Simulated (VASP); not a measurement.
All values below come from PBEsol GGA, VASP's PBE PAW potentials (set 64) (plane waves; VASP).

VASP input:

**POSCAR**
```
GaSe
1
    1.8754265484     1.0827781016     8.0965847405
   -1.8754265484     1.0827781016     8.0965847405
    0.0000000000    -2.1655562031     8.0965847405
Ga Se
2 2
Direct
  0.9497629081   0.9497629081   0.9497629081
  0.0498850551   0.0498850551   0.0498850551
  0.2350277888   0.2350277888   0.2350277888
  0.4313372479   0.4313372479   0.4313372479
```

INCAR:
```
ALGO = Normal
EDIFF = 1E-6
EDIFFG = -0.02
ENCUT = 400
GGA = PS
IBRION = 2
ISIF = 3
ISMEAR = 0
LASPH = T
LCHARG = F
LMAXMIX = 4
LREAL = F
LWAVE = F
NELM = 100
NSW = 60
PREC = Accurate
SIGMA = 0.05
SYSTEM = GaSe
```

KPOINTS:
```
Automatic mesh
0
Gamma
6 6 6
0 0 0
```

POTCAR, in this order: Ga_d Se (PBE.64 set). Program: vasp_std.

**Question.** What will the output report for the number of irreducible k-points (NKPTS), number of bands (NBANDS), largest plane-wave count, number of space-group operations, FFT grid (NGX, NGY, NGZ)?

**Answer.** 
The number of irreducible k-points (NKPTS) comes out as 32, the number of bands (NBANDS) is 23 and the largest plane-wave count is 1804. The number of space-group operations is 6 and the FFT grid (NGX, NGY, NGZ) comes out as 56 × 56 × 56.

The structure comes from a computed database's GaSe entry (R3m); how it stands against other phases isn't given here. This run relaxes it. Symmetry was kept, so distortions that lower it aren't found. The start is the result of an earlier pass.
